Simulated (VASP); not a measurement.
Calculation: PBEsol GGA, VASP's PBE PAW potentials (set 64) (plane waves; VASP).

Input for VASP

INCAR:
```
SYSTEM=HfZr3C4
PREC=Accurate; ENCUT=520; LREAL=.FALSE.
LASPH=.TRUE.; ICHARG=11
EDIFF=1E-7; NELM=100; ALGO=Normal
LMAXMIX=6
ISMEAR=0; SIGMA=0.05
GGA=PS
LWAVE=.FALSE.; LCHARG=.FALSE.; LORBIT=11
```

File POSCAR:
```
HfZr3C4
1.0
  4.6544083736   0.0000000000   0.0000000000
  0.0000000000   4.6544083736   0.0000000000
  0.0000000000   0.0000000000   4.6544083736
Zr C Hf
3 4 1
Cart
  0.0000000000   0.0000000000   0.0000000000
  2.3272041868   2.3272041868   0.0000000000
  2.3272041868   0.0000000000   2.3272041868
  2.3272041868   2.3272041868   2.3272041868
  0.0000000000   0.0000000000   2.3272041868
  0.0000000000   2.3272041868   0.0000000000
  2.3272041868   0.0000000000   0.0000000000
  0.0000000000   2.3272041868   2.3272041868
```

### KPOINTS
```
k-points along high-symmetry lines
15
Line-mode
Reciprocal
  0.000000   0.000000   0.000000 ! GAMMA
  0.000000   0.500000   0.000000 ! X

  0.000000   0.500000   0.000000 ! X
  0.500000   0.500000   0.000000 ! M

  0.500000   0.500000   0.000000 ! M
  0.000000   0.000000   0.000000 ! GAMMA

  0.000000   0.000000   0.000000 ! GAMMA
  0.500000   0.500000   0.500000 ! R

  0.500000   0.500000   0.500000 ! R
  0.000000   0.500000   0.000000 ! X

  0.500000   0.500000   0.500000 ! R
  0.500000   0.500000   0.000000 ! M
```

POTCAR, in this order: Zr_sv C Hf_pv (PBE.64 set). Program: vasp_std. Read from the step before: CHGCAR.

The run wrote:

**OSZICAR**
```
       N       E                     dE             d eps       ncg     rms          rms(c)
DAV:   1     0.514078170638E+03    0.51408E+03   -0.34213E+04  6660   0.170E+03
DAV:   2    -0.361130433655E+02   -0.55019E+03   -0.53584E+03  7689   0.454E+02
DAV:   3    -0.799275420548E+02   -0.43814E+02   -0.42581E+02 10635   0.954E+01
DAV:   4    -0.825014078902E+02   -0.25739E+01   -0.25343E+01  9696   0.213E+01
DAV:   5    -0.826109335213E+02   -0.10953E+00   -0.10900E+00  9741   0.371E+00
DAV:   6    -0.826127671809E+02   -0.18337E-02   -0.18327E-02  9780   0.540E-01
DAV:   7    -0.826128224543E+02   -0.55273E-04   -0.55267E-04  9741   0.736E-02
DAV:   8    -0.826128242723E+02   -0.18180E-05   -0.18188E-05  9300   0.118E-02
DAV:   9    -0.826128243740E+02   -0.10173E-06   -0.10078E-06  7590   0.197E-03
DAV:  10    -0.826128243811E+02   -0.70659E-08   -0.68179E-08  5991   0.561E-04
   1 F= -.82612824E+02 E0= -.82609895E+02  d E =-.585949E-02
```

### OUTCAR
```
 val. band max:        8.9001895973   @ k =   0.0000   0.0357   0.0000

 cond. band min:       8.9259876692   @ k =   0.0714   0.0714   0.0000



 k-point     1 :       0.0000    0.0000    0.0000
  band No.  band energies     occupation
      1     -39.0247      2.00000
      2     -38.9068      2.00000
      3     -38.9068      2.00000
      4     -20.9104      2.00000
      5     -20.9104      2.00000
      6     -20.9104      2.00000
      7     -17.4536      2.00000
      8     -17.4536      2.00000
      9     -17.4536      2.00000
     10     -17.1036      2.00000
     11     -17.1036      2.00000
     12     -17.1036      2.00000
     13     -16.8738      2.00000
     14     -16.8738      2.00000
     15     -16.8738      2.00000
     16      -2.7987      2.00000
     17      -1.4765      2.00000
     18      -1.3974      2.00000
     19      -1.3974      2.00000
     20       6.6615      2.00000
     21       6.6615      2.00000
     22       6.6615      2.00000
     23       6.9309      2.00000
     24       6.9309      2.00000
     25       6.9309      2.00000
     26       8.8219      1.99408
     27       8.8219      1.99408
     28       8.8219      1.99408
     29       8.9514      0.36212
     30       8.9514      0.36212
     31       8.9514      0.36212
     32       9.8042      0.00000
     33       9.8042      0.00000
     34       9.8042      0.00000
     35       9.9516      0.00000
     36       9.9516      0.00000
     37       9.9516      0.00000

 k-point     2 :       0.0000    0.0357    0.0000
  band No.  band energies     occupation
      1     -39.0244      2.00000
      2     -38.9071      2.00000
      3     -38.9068      2.00000
      4     -20.9103      2.00000
      5     -20.9103      2.00000
      6     -20.9103      2.00000
      7     -17.4527      2.00000
      8     -17.4527      2.00000
      9     -17.4523      2.00000
     10     -17.1040      2.00000
     11     -17.1040      2.00000
     12     -17.1040      2.00000
...
```

The density is held fixed in this step, so its total energy and stress have no physical meaning. The compound is a metal here: the "val. band max" and "cond. band min" in the log are only the levels nearest the Fermi level on this path, not the edges of a gap. That Fermi level and the occupations come from the path's k-points, not from a regular mesh. Unless said otherwise, spin-orbit coupling is left out, though it shifts the bands of the heavy elements here.

The structure was generated: HfZr3C4 was put into an ordered model structure (Pm-3m), which need not be its known phase. It was relaxed first.
